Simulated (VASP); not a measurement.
# Rb2HfP2 (P-3m1) in VASP: notebook

The runs below take Rb2HfP2 through single point, relaxation of cell and atoms, with PBE.

Program: VASP 6.6.1. These are calculated values, not measurements. Logs are shortened: lines on timing, memory, paths and dates and some standing lists are left out, and cuts for length are marked.

### 1 The cell of the first run

It takes space group P-3m1 (No. 164, trigonal). Conventional cell: a = 4.006 Å, b = 4.006 Å, c = 12.215 Å, α = 90.00°, β = 90.00°, γ = 120.00°. Rb (site symmetry 3m) has 3 P at 3.23 Å and 6 Rb at 4.01 Å within 4.2 Å. Hf (site symmetry -3m) has 6 P at 2.68 Å within 3.5 Å. Within 3.5 Å of P (site symmetry 3m) lie 3 Hf at 2.68 Å and 3 Rb at 3.23 Å.

### 2 Single point, PBE

The input, INCAR:

```
SYSTEM = Rb2HfP2
PREC = Accurate
ENCUT = 520
EDIFF = 1E-6
ISMEAR = 0
SIGMA = 0.03
LREAL = .FALSE.
LASPH = .TRUE.
NELM = 100
ALGO = Normal
ISIF = 2
LWAVE = .FALSE.
LCHARG = .FALSE.
GGA = PE
NBANDS = 27
```

The input, KPOINTS:

```
regular mesh
0
G
  6 6 4
  0 0 0
```

The input, POSCAR:

```
Rb2HfP2
1.0
    4.0060997615      0.0000000000      0.0000000000
   -2.0030498807      3.4693841636      0.0000000000
    0.0000000000      0.0000000000     12.2145503015
Rb Hf P
2 1 2
Direct
    0.6666666667      0.3333333333      0.2949034653
    0.3333333333      0.6666666667      0.7050965347
    0.0000000000      0.0000000000      0.0000000000
    0.6666666667      0.3333333333      0.8891800566
    0.3333333333      0.6666666667      0.1108199434
```

Potentials or basis: VASP PAW PBE potentials, release 64 (Rb_sv, Hf_pv, P).

Run with:

```bash
$ cat potpaw_PBE.64/Rb_sv/POTCAR potpaw_PBE.64/Hf_pv/POTCAR potpaw_PBE.64/P/POTCAR > POTCAR
$ mpirun -np 1 vasp_std > vasp.out
```

OUTCAR:

```text
SYSTEM = Rb2HfP2
   PREC = Accurate
   ENCUT = 520
   EDIFF = 1E-6
   ISMEAR = 0
   LREAL = .FALSE.
   LASPH = .TRUE.
   NELM = 100
   ISIF = 2
   GGA = PE

 ion  position               nearest neighbor table
   1  0.667  0.333  0.295-   5 3.23   5 3.23   5 3.23   3 4.28   3 4.28   3 4.28   2 5.52   2 5.52
                             2 5.52
   2  0.333  0.667  0.705-   4 3.23   4 3.23   4 3.23   3 4.28   3 4.28   3 4.28   1 5.52   1 5.52
                             1 5.52
   3  0.000  0.000  0.000-   4 2.68   5 2.68   4 2.68   5 2.68   4 2.68   5 2.68   1 4.28   2 4.28
                             2 4.28   1 4.28   1 4.28   2 4.28
   4  0.667  0.333  0.889-   3 2.68   3 2.68   3 2.68   2 3.23   2 3.23   2 3.23
   5  0.333  0.667  0.111-   3 2.68   3 2.68   3 2.68   1 3.23   1 3.23   1 3.23

  LATTYP: Found a hexagonal cell.
 ALAT       =     4.0060997615
 C/A-ratio  =     3.0489880504

  Lattice vectors:

 A1 = (   4.0060997615,   0.0000000000,   0.0000000000)
 A2 = (  -2.0030498807,   3.4693841636,   0.0000000000)
 A3 = (   0.0000000000,   0.0000000000,  12.2145503015)

Analysis of symmetry for initial positions (statically):
=====================================================================
 Subroutine PRICEL returns:
 Original cell was already a primitive cell.

 Routine SETGRP: Setting up the symmetry group for a
 hexagonal supercell.

 Subroutine GETGRP returns: Found 12 space group operations
 (whereof 12 operations were pure point group operations)
 out of a pool of 24 trial point group operations.

The static configuration has the point symmetry D_3d.

Analysis of symmetry for dynamics (positions and initial velocities):
=====================================================================
 Subroutine PRICEL returns:
 Original cell was already a primitive cell.

 Routine SETGRP: Setting up the symmetry group for a
 hexagonal supercell.

 Subroutine GETGRP returns: Found 12 space group operations
 (whereof 12 operations were pure point group operations)
 out of a pool of 24 trial point group operations.

The dynamic configuration has the point symmetry D_3d.

 Subroutine INISYM returns: Found 12 space group operations
 (whereof 12 operations are pure point group operations),
 and found     1 'primitive' translations

----------------------------------------------------------------------------------------

                                     Primitive cell

  volume of cell :     169.7664

  direct lattice vectors                    reciprocal lattice vectors
     4.006099761  0.000000000  0.000000000     0.249619345  0.144117796  0.000000000
    -2.003049881  3.469384164  0.000000000     0.000000000  0.288235592  0.000000000
     0.000000000  0.000000000 12.214550301     0.000000000  0.000000000  0.081869572

  length of vectors
     4.006099761  4.006099762 12.214550301     0.288235592  0.288235592  0.081869572

  position of ions in fractional coordinates (direct lattice)
     0.666666667  0.333333333  0.294903465
     0.333333333  0.666666667  0.705096535
     0.000000000  0.000000000  0.000000000
     0.666666667  0.333333333  0.889180057
     0.333333333  0.666666667  0.110819943

  ion indices of the primitive-cell ions
   primitive index   ion index
                 1           1
                 2           2
                 3           3
                 4           4
                 5           5

----------------------------------------------------------------------------------------

 KPOINTS: regular mesh

Automatic generation of k-mesh.
 Grid dimensions read from file:
 generate k-points for:    6    6    4

 Generating k-lattice:

  Cartesian coordinates                     Fractional coordinates (reciprocal lattice)
     0.041603224  0.024019633  0.000000000     0.166666667  0.000000000  0.000000000
     0.000000000  0.048039265  0.000000000     0.000000000  0.166666667  0.000000000
     0.000000000  0.000000000  0.020467393     0.000000000  0.000000000  0.250000000

  Length of vectors
     0.048039265  0.048039265  0.020467393

  Shift w.r.t. Gamma in fractional coordinates (k-lattice)
     0.000000000  0.000000000  0.000000000

 Subroutine IBZKPT returns following result:
 ===========================================

 Found     24 irreducible k-points:

 Following reciprocal coordinates:
            Coordinates               Weight
  0.000000  0.000000  0.000000      1.000000
  0.166667  0.000000  0.000000      6.000000
  0.333333  0.000000  0.000000      6.000000
  0.500000  0.000000  0.000000      3.000000
  0.166667  0.166667  0.000000      6.000000
  0.333333  0.166667  0.000000     12.000000
[... 16 lines left out ...]
  0.333333  0.166667  0.500000     12.000000
  0.333333  0.333333  0.500000      2.000000
   k-points           NKPTS =     24   k-points in BZ     NKDIM =     24   number of bands    NBANDS=     27
   number of dos      NEDOS =    301   number of ions     NIONS =      5
   total plane-waves  NPLWV =  86400
   dimension x,y,z NGX =    30 NGY =   30 NGZ =   96
   dimension x,y,z NGXF=    60 NGYF=   60 NGZF=  192
   ions per type =               2   1   2
   NGX,Y,Z   is equivalent  to a cutoff of  12.45, 12.45, 13.07 a.u.
   NGXF,Y,Z  is equivalent  to a cutoff of  24.90, 24.90, 26.13 a.u.
 SYSTEM =  Rb2HfP2
   PREC   = accura    normal or accurate (medium, high low for compatibility)
   ISTART =      0    job   : 0-new  1-cont  2-samecut
   ICHARG =      2    charge: 1-file 2-atom 10-const
   ISPIN  =      1    spin polarized calculation?
   LNONCOLLINEAR =      F non collinear calculations
   LSORBIT =      F    spin-orbit coupling
   LASPH  =      T    aspherical Exc in radial PAW
   ENCUT  =  520.0 eV  38.22 Ry    6.18 a.u.   7.45  7.45 22.71*2*pi/ulx,y,z
   NELM   =    100;   NELMIN=  2; NELMDL= -5     # of ELM steps
   EDIFF  = 0.1E-05   stopping-criterion for ELM
   LREAL  =      F    real-space projection
   EDIFFG = 0.1E-04   stopping-criterion for IOM
   NSW    =      0    number of steps for IOM
   IBRION =     -1    ionic relax: 0-MD 1-quasi-New 2-CG
   NFREE  =      0    steps in history (QN), initial steepest desc. (CG)
   ISIF   =      2    stress and relaxation
   ISYM   =      2    0-nonsym 1-usesym 2-fastsym
   POTIM  = 0.5000    time-step for ionic-motion
   TEBEG  =    0.0;   TEEND  =   0.0 temperature during run
   PSTRESS=    0.0 pullay stress
   NELECT =      38.0000    total number of electrons
   NUPDOWN=      -1.0000    fix difference up-down
   EMIN   =  10.00;   EMAX   =-10.00  energy-range for DOS
   EFERMI =   0.00;   METHOD = LEGACY
   ISMEAR =     0;   SIGMA  =   0.03  broadening in eV -4-tet -1-fermi 0-gaus
   EFERMI_NEDOS =   21; number of points for ismear=-14 and -15
   IALGO  =     38    algorithm
   IMIX   =      4    mixing-type and parameters
     AMIX     =   0.40;   BMIX     =  1.00
     AMIX_MAG =   1.60;   BMIX_MAG =  1.00
  volume/ion in A,a.u.               =      33.95       229.13
  Fermi-wavevector in a.u.,A,eV,Ry     =   0.993998  1.878384 13.442990  0.988032
  Thomas-Fermi vector in A             =   2.125919
   LORBIT       =      0    0 simple, 1 ext, 2 COOP (PROOUT), +10 PAW based schemes
   GGA     = PE    functional components
   LHFCALC =     F    Hartree Fock is set to
   AEXX    =    0.0000 exact exchange contribution
   IVDW    =     0    specifies the selected vdW correction
   LEPSILON=     F    determine dielectric tensor
   LRPA    =     F    only Hartree local field effects (RPA)
 non-spin polarized calculation
 Gauss-broadening in eV      SIGMA  =   0.03
  energy-cutoff  :      520.00
  volume of cell :      169.77
 maximum number of plane-waves:      4606
 NGX is ok and might be reduce to    30
   NGX = 15   NGY = 15   NGZ = 45

 number of electron      38.0000004 magnetization

 Free energy of the ion-electron system (eV)
  ---------------------------------------------------
  ext. energy  EPLUGINS =         0.00000000
  ---------------------------------------------------
  free energy    TOTEN  =       -25.19808743 eV

  energy without entropy =      -25.19570494  energy(sigma->0) =      -25.19689618

 E-fermi :   2.2895     XC(G=0):  -7.9660

 val. band max:        2.2635089747   @ k =   0.0000   0.1667   0.2500
 cond. band min:       2.3029475077   @ k =   0.1667   0.1667   0.0000
 fundamental gap:      0.0394385330
 Fermi energy:         2.2895029766

 k-point     1 :       0.0000    0.0000    0.0000
  band No.  band energies     occupation
      1     -28.4913      2.00000
      2     -28.4351      2.00000
      3     -28.4350      2.00000
      4     -25.6015      2.00000
      5     -25.6007      2.00000
      6      -9.9291      2.00000
[... 19 lines left out ...]
     26       6.5451      0.00000
     27       6.8238      0.00000

 k-point     2 :       0.1667    0.0000    0.0000
  band No.  band energies     occupation
      1     -28.4888      2.00000
      2     -28.4511      2.00000
      3     -28.4388      2.00000
      4     -25.5875      2.00000
      5     -25.5869      2.00000
      6      -9.8670      2.00000
[... 19 lines left out ...]
     26       6.1505      0.00000
     27       6.8817      0.00000

 k-point     3 :       0.3333    0.0000    0.0000
  band No.  band energies     occupation
      1     -28.4847      2.00000
      2     -28.4820      2.00000
      3     -28.4464      2.00000
      4     -25.5594      2.00000
      5     -25.5590      2.00000
      6     -10.0169      2.00000
[... 19 lines left out ...]
     26       5.7349      0.00000
     27       7.0656      0.00000

 k-point     4 :       0.5000    0.0000    0.0000
  band No.  band energies     occupation
      1     -28.4989      2.00000
      2     -28.4810      2.00000
      3     -28.4502      2.00000
      4     -25.5452      2.00000
      5     -25.5450      2.00000
      6     -10.1646      2.00000
[... 19 lines left out ...]
     26       5.5407      0.00000
     27       6.5420      0.00000
[... 516 lines left out ...]
      4     -25.5664      2.00000
      5     -25.5661      2.00000
      6      -9.9158      2.00000
[... 19 lines left out ...]
     26       6.3755      0.00000
     27       6.6614      0.00000

 k-point    23 :       0.3333    0.1667    0.5000
  band No.  band energies     occupation
      1     -28.4906      2.00000
      2     -28.4811      2.00000
      3     -28.4584      2.00000
      4     -25.5452      2.00000
      5     -25.5450      2.00000
      6     -10.0806      2.00000
[... 19 lines left out ...]
     26       5.8740      0.00000
     27       6.7054      0.00000

 k-point    24 :       0.3333    0.3333    0.5000
  band No.  band energies     occupation
      1     -28.4799      2.00000
      2     -28.4794      2.00000
      3     -28.4794      2.00000
      4     -25.5381      2.00000
      5     -25.5381      2.00000
      6      -9.9874      2.00000
[... 19 lines left out ...]
     26       5.9975      0.00000
     27       6.9555      0.00000

------------------------ aborting loop because EDIFF is reached ----------------------------------------

  FORCE on cell =-STRESS in cart. coord.  units (eV):
  Direction    XX          YY          ZZ          XY          YZ          ZX
  --------------------------------------------------------------------------------------
  -------------------------------------------------------------------------------------
  Total       -0.1296572     -0.1296572     -0.0417240     -0.0000000     -0.0000000     -0.0000000
  in kB       -1.2236454     -1.2236454     -0.3937718     -0.0000000     -0.0000000     -0.0000000
  external PRESSURE =      -0.9470209 kB  Pullay stress =       0.0000000 kB

 VOLUME and BASIS-vectors are now :
 -----------------------------------------------------------------------------
  energy-cutoff  :      520.00
  volume of cell :      169.77
      direct lattice vectors                 reciprocal lattice vectors
     4.006099761  0.000000000  0.000000000     0.249619345  0.144117796  0.000000000
    -2.003049881  3.469384164  0.000000000     0.000000000  0.288235592  0.000000000
     0.000000000  0.000000000 12.214550301     0.000000000  0.000000000  0.081869572

 POSITION                                       TOTAL-FORCE (eV/Angst)
 -----------------------------------------------------------------------------------
      2.00305      1.15646      3.60211         0.000000     -0.000000      0.009466
     -0.00000      2.31292      8.61244        -0.000000      0.000000     -0.009466
      0.00000      0.00000      0.00000         0.000000      0.000000      0.000000
      2.00305      1.15646     10.86093         0.000000      0.000000      0.041580
     -0.00000      2.31292      1.35362        -0.000000      0.000000     -0.041580
 -----------------------------------------------------------------------------------
    total drift:                               -0.000000      0.000000      0.000000

  FREE ENERGIE OF THE ION-ELECTRON SYSTEM (eV)
  ---------------------------------------------------
  free  energy   TOTEN  =       -25.1980874321 eV

  energy  without entropy=      -25.1957049358  energy(sigma->0) =      -25.19689618
```

It took 2 min on 1 thread of Intel Xeon Platinum 8375C at 2.90GHz (Ice Lake), shared host; peak memory 0.34 GiB.

Results:

```
Free energy            : -25.1981 eV
Pressure               : -0.1 GPa
Largest force          : 0.042 eV/Å
Band gap on the k mesh : zero (band 19 reaches 2.95 eV, above the bottom of band 20 at 2.26 eV)
```

Forces in eV/Å, atoms in the order of the input:
```
Rb   0.000  0.000  0.009
Rb   0.000  0.000 -0.009
Hf   0.000  0.000  0.000
P    0.000  0.000  0.042
P    0.000  0.000 -0.042
```

Caveat: spin-orbit coupling is left out, which moves the levels of the heavy elements.

### 3 Relaxation of cell and atoms, PBE

This run uses another cell than the first one, of 18.94 Å³/atom, 0.558 times its volume.

The input, INCAR:

```
PREC = Accurate ; ENCUT = 600
EDIFF = 1E-6 ; ISMEAR = 0
SIGMA = 0.03 ; LREAL = F
LASPH = T ; NELM = 100
ALGO = Normal ; ISIF = 3
LWAVE = F ; LCHARG = F
GGA = PE ; IBRION = 2
NSW = 80 ; EDIFFG = -0.02
```

The input, KPOINTS:

```
regular mesh
0
Gamma
  6 6 4
```

The input, POSCAR:

```
Rb2HfP2
1.0
    4.0262070179      0.0000000000      0.0000000000
   -2.0131035089      3.4867975584      0.0000000000
    0.0000000000      0.0000000000      6.7456598906
Rb Hf P
2 1 2
Direct
    0.6666666667      0.3333333333      0.3827885700
    0.3333333333      0.6666666667      0.6172114300
    0.0000000000      0.0000000000      0.0000000000
    0.6666666667      0.3333333333      0.7793848600
    0.3333333333      0.6666666667      0.2206151400
```

Potentials or basis: VASP PAW PBE potentials, release 64 (Rb_sv, Hf_pv, P).

Run with:

```bash
$ cat potpaw_PBE.64/Rb_sv/POTCAR potpaw_PBE.64/Hf_pv/POTCAR potpaw_PBE.64/P/POTCAR > POTCAR
$ mpirun -np 1 vasp_std > vasp.out
```

Run time: 13 min. Hardware: 1 thread of Intel Xeon Platinum 8375C at 2.90GHz (Ice Lake), shared host; peak memory 0.28 GiB.

The run converged. Its results:

```yaml
Free_energy: -25.1426 eV
Relaxed_volume: 33.15 Å³/atom
Relaxed_cell: a = 4.008 Å, b = 4.008 Å, c = 11.913 Å, α = 90.00°, β = 90.00°, γ = 120.00°
Space_group_after_relaxing_to_0.05_Å: P-3m1 (No. 164)
Energy_gained_by_relaxing: 1498.1 meV/atom
Ionic_steps: 22
Pressure_after_relaxing: 0.0 GPa
Largest_force_after_relaxing: 0.014 eV/Å
Band_gap_on_the_k_mesh: zero (band 19 reaches 3.05 eV, above the bottom of band 20 at 2.35 eV)
```

Forces on the atoms (eV/Å):
```
Rb   0.000  0.000  0.012
Rb   0.000  0.000 -0.012
Hf   0.000  0.000  0.000
P    0.000  0.000  0.014
P    0.000  0.000 -0.014
```

Stress tensor (GPa, compression positive):
```
0.07 0.00 0.00
0.00 0.07 0.00
0.00 0.00 0.00
```

The path:
```tsv
step	energy change (eV)	largest force (eV/Å)	pressure (GPa)	volume (Å³)
1	0.0000	6.4474	36.98	94.70
2	-4.6919	1.1953	-7.47	167.99
3	-5.3066	1.9548	-3.01	141.32
4	-5.3067	1.9991	-2.70	140.26
5	-5.9372	1.3818	-1.34	134.99
6	-6.4137	0.6716	2.47	127.07
7	-6.4227	0.7523	3.77	125.08
8	-6.7016	0.9291	0.36	134.83
9	-6.7544	1.0179	-0.74	139.85
10	-6.8177	1.1632	-1.94	149.88
11	-7.1312	0.8707	0.14	148.52
12	-7.2314	0.6278	1.96	146.98
13	-7.4009	0.3310	-1.18	160.73
14	-7.4018	0.3467	-0.96	159.58
15	-7.4535	0.1651	0.25	157.95
16	-7.4544	0.1724	0.45	157.72
17	-7.4720	0.2054	0.04	161.06
18	-7.4787	0.2888	-0.47	165.57
19	-7.4864	0.1231	0.02	165.68
20	-7.4864	0.1249	0.01	165.68
21	-7.4895	0.0738	0.03	165.71
22	-7.4907	0.0144	0.05	165.74
```

Final structure:
```
Rb Hf P
1.0
     4.00798    0.00000    0.00000
    -2.00399    3.47102    0.00000
     0.00000    0.00000   11.91347
Rb Hf P
2 1 2
Direct
  0.66667 0.33333 0.30095
  0.33333 0.66667 0.69905
  0.00000 0.00000 0.00000
  0.66667 0.33333 0.88748
  0.33333 0.66667 0.11252
```

Levels at points of the mesh, in eV from the Fermi level:
| k point | band 15 | band 16 | band 17 | band 18 | band 19 | band 20 | band 21 | band 22 | band 23 |
| --- | --- | --- | --- | --- | --- | --- | --- | --- | --- |
| (0.00, 0.00, 0.00) | -2.16 | -2.16 | -0.80 | -0.76 | 0.65 | 0.65 | 1.64 | 1.64 | 2.10 |
| (0.50, 0.00, 0.00) | -2.45 | -1.64 | -1.60 | -0.84 | -0.71 | 0.84 | 1.56 | 1.82 | 2.60 |
| (0.00, 0.00, 0.50) | -2.16 | -2.16 | -1.48 | 0.33 | 0.65 | 0.65 | 1.09 | 1.64 | 1.64 |
| (0.50, 0.00, 0.50) | -2.44 | -1.64 | -1.59 | -0.83 | -0.71 | 0.81 | 1.56 | 1.78 | 2.74 |

Caveat: the volume moved by over 15 % at a fixed basis, so the end points are rough; spin-orbit coupling is left out, which moves the levels of the heavy elements.
